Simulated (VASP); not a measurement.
A 63-atom supercell of SiC (zinc blende) holds C vacancy in charge state +2. It is relaxed twice, with the total moment held at 0 and at 2 μB. Level of theory: PBE GGA, VASP's PBE PAW potentials (set 64) (plane waves; VASP). Run with PREC = Normal, LREAL = Auto, ISYM = 0, NELECT = 250.0, EDIFF = 1E-5, 400 eV cut-off, 1×1×1 Γ-centred mesh, Gaussian smearing of 0.050 eV, potentials Si C.

The cell is charged, with a uniform compensating background. The supercell is sampled at Γ alone, which is coarse: total energies, pressure and levels can be off, energies of defects by several tenths of an eV.

### Question
Which spin state lies lower, and by how much?

### Answer
The state with 0 μB lies lower, by 1.54 eV.

The cell is a supercell with a defect, built from SiC (zinc blende).
